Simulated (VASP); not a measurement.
Given:

```xyz
3
Lattice="2.1041 -3.6445 0.0000 2.1041 3.6445 0.0000 0.0000 0.0000 7.5570" Properties=species:S:1:pos:R:3 pbc="T T T"
Mg     0.0000     0.0000     0.0000
I      2.1041     1.2148     1.6698
I      2.1041    -1.1648     5.8872
```

Computed with PBE GGA, VASP's PBE PAW potentials (set 64) (plane waves; VASP). Numerical set-up: 480 eV cut-off, 6×6×4 Γ-centred mesh, Gaussian smearing of 0.050 eV, potentials Mg I.

Without a dispersion term in the relaxation, distances and binding between the weakly bound layers, chains or molecules are unreliable, and so is what depends on them.

Predict the energy per atom (σ→0), largest force.

```yaml
energy per atom (σ→0): -2.579 eV/atom
largest_force: 0.064 eV/Å
```

The compound is MgI2 in the 1T layered structure. This cell was strained or had an atom moved on purpose.
